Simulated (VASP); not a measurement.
```
CELL_PARAMETERS angstrom
      1.49840    -2.59531     0.00000
      1.49840     2.59531     0.00000
      0.00000     0.00000     3.26183
ATOMIC_POSITIONS crystal
  Al 0.00000 0.00000 0.00000
  B  0.33333 0.66667 0.50000
  B  0.66667 0.33333 0.50000
```

These are AM05 GGA, VASP's PBE PAW potentials (set 64) (plane waves; VASP) values and carry that method's errors. Run with 520 eV cut-off, 13×13×11 Γ-centred mesh, tetrahedra with Blöchl corrections, potentials Al B.

The cores are frozen, which limits the accuracy of field gradients.

Q: Give the principal components of the electric field gradient (V/Å²) and the asymmetry η at each nucleus.

A: 
| atom | Vxx | Vyy | Vzz | η |
|---|---|---|---|---|
| Al1 | 0.2 | 0.2 | -0.3 | - |
| B2 | -5.8 | -5.8 | 11.7 | 0.00 |
| B3 | -5.8 | -5.8 | 11.7 | 0.00 |

The compound is AlB2 in the AlB2 type structure. It was relaxed first.
